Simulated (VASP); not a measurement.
These are optB86b-vdW, VASP's PBE PAW potentials (set 64) (plane waves; VASP) values and carry that method's errors.

The input files of a VASP run:

POSCAR:
```
Eu
1
   -2.1579022738     2.1579022738     2.1579022738
    2.1579022738    -2.1579022738     2.1579022738
    2.1579022738     2.1579022738    -2.1579022738
Eu
1
Direct
  0.0000000000   0.0000000000   0.0000000000
```

### INCAR
```
AGGAC = 0.0
ALGO = Normal
EDIFF = 1E-7
ENCUT = 520
GGA = MK
ISIF = 2
ISMEAR = 1
LASPH = .TRUE.
LCHARG = .FALSE.
LMAXMIX = 6
LREAL = .FALSE.
LUSE_VDW = .TRUE.
LWAVE = .FALSE.
NELM = 100
PARAM1 = 0.1234
PARAM2 = 1.0
PREC = Accurate
SIGMA = 0.1
SYSTEM = Eu
```

File KPOINTS:
```
kpoints
0
G
  12 12 12
0 0 0
```

POTCAR, in this order: Eu_2 (PBE.64 set). Program: vasp_std.

The resulting files:

### OSZICAR
```
       N       E                     dE             d eps       ncg     rms          rms(c)
DAV:   1     0.125466839345E+02    0.12547E+02   -0.38123E+03  1176   0.830E+02
DAV:   2     0.708722184652E+00   -0.11838E+02   -0.11771E+02  1696   0.117E+02
DAV:   3     0.568423902051E+00   -0.14030E+00   -0.13733E+00  1568   0.924E+00
DAV:   4     0.566681648413E+00   -0.17423E-02   -0.17428E-02  1848   0.119E+00
DAV:   5     0.566678954771E+00   -0.26936E-05   -0.26937E-05  1584   0.468E-02    0.735E+00
DAV:   6     0.550224481290E+00   -0.16454E-01   -0.19903E-03  1872   0.438E-01    0.439E+00
DAV:   7     0.540189015298E+00   -0.10035E-01   -0.53556E-03  1856   0.666E-01    0.656E-02
DAV:   8     0.540075356045E+00   -0.11366E-03   -0.19175E-04  1792   0.103E-01    0.149E-02
DAV:   9     0.540057242022E+00   -0.18114E-04   -0.19887E-05  1432   0.303E-02    0.712E-03
DAV:  10     0.540056025825E+00   -0.12162E-05   -0.39906E-06  1848   0.144E-02    0.114E-03
DAV:  11     0.540055949957E+00   -0.75868E-07   -0.61458E-08  1200   0.225E-03
   1 F= 0.54005595E+00 E0= 0.53997229E+00  d E =0.250986E-03
```

### OUTCAR
```
------------------------ aborting loop because EDIFF is reached ----------------------------------------
  FORCE on cell =-STRESS in cart. coord.  units (eV):
  Direction    XX          YY          ZZ          XY          YZ          ZX
  --------------------------------------------------------------------------------------
  Total        0.0380725      0.0380725      0.0380725      0.0000000      0.0000000     -0.0000000
  in kB        1.5176318      1.5176318      1.5176318      0.0000000      0.0000000     -0.0000000
  external PRESSURE =       1.5176318 kB  Pullay stress =       0.0000000 kB
  volume of cell :       40.19
      direct lattice vectors                 reciprocal lattice vectors
    -2.157902274  2.157902274  2.157902274     0.000000000  0.231706508  0.231706508
     2.157902274 -2.157902274  2.157902274     0.231706508  0.000000000  0.231706508
     2.157902274  2.157902274 -2.157902274     0.231706508  0.231706508  0.000000000
 POSITION                                       TOTAL-FORCE (eV/Angst)
 -----------------------------------------------------------------------------------
      0.00000      0.00000      0.00000         0.000000     -0.000000      0.000000
 -----------------------------------------------------------------------------------
    total drift:                                0.000000     -0.000000      0.000000
  FREE ENERGIE OF THE ION-ELECTRON SYSTEM (eV)
  ---------------------------------------------------
  free  energy   TOTEN  =         0.5400559500 eV

  energy  without entropy=        0.5398049639  energy(sigma->0) =        0.53997229
```
(Selected blocks of OUTCAR.)

### OUTCAR
```
 val. band max:        1.9979084300   @ k =  -0.4167   0.5000   0.2500

 cond. band min:       2.0524688322   @ k =  -0.4167  -0.4167   0.1667


 Fermi energy:         2.0015075229

 k-point     1 :       0.0000    0.0000    0.0000
  band No.  band energies     occupation
      1     -16.4035      2.00000
      2     -16.4035      2.00000
      3     -16.4035      2.00000
      4      -1.9323      2.00000
      5       4.6362      0.00000
      6       4.6362      0.00000
      7       4.6362      0.00000
      8       6.4615      0.00000

 k-point     2 :       0.0833    0.0000    0.0000
  band No.  band energies     occupation
      1     -16.4470      2.00000
      2     -16.4166      2.00000
      3     -16.4038      2.00000
      4      -1.7563      2.00000
      5       4.4891      0.00000
      6       4.5521      0.00000
      7       4.8128      0.00000
      8       6.2301      0.00000

 k-point     3 :       0.1667    0.0000    0.0000
  band No.  band energies     occupation
      1     -16.5634      2.00000
      2     -16.4524      2.00000
      3     -16.4046      2.00000
      4      -1.2607      2.00000
      5       4.1341      0.00000
      6       4.1850      0.00000
      7       5.3338      0.00000
      8       6.0247      0.00000

 k-point     4 :       0.2500    0.0000    0.0000
  band No.  band energies     occupation
      1     -16.7166      2.00000
      2     -16.5006      2.00000
      3     -16.4057      2.00000
      4      -0.5487      2.00000
      5       3.6437     -0.00000
      6       3.7269     -0.00000
      7       6.1584      0.00000
      8       6.1709      0.00000

 k-point     5 :       0.3333    0.0000    0.0000
  band No.  band energies     occupation
      1     -16.8638      2.00000
      2     -16.5481      2.00000
      3     -16.4069      2.00000
      4       0.1784      2.00000
      5       3.3037     -0.00000
      6       3.3798     -0.00000
      7       6.3930      0.00000
...
```

The 4f electrons are frozen in the core of the lanthanide potential, so the 4f levels and their magnetism are missing. Eu is a metal: the printed band maximum and minimum are only levels on the k-mesh next to the Fermi energy, not the edges of a gap.

The compound is Eu in the bcc structure. It was relaxed first, which changed the volume by -16 %.
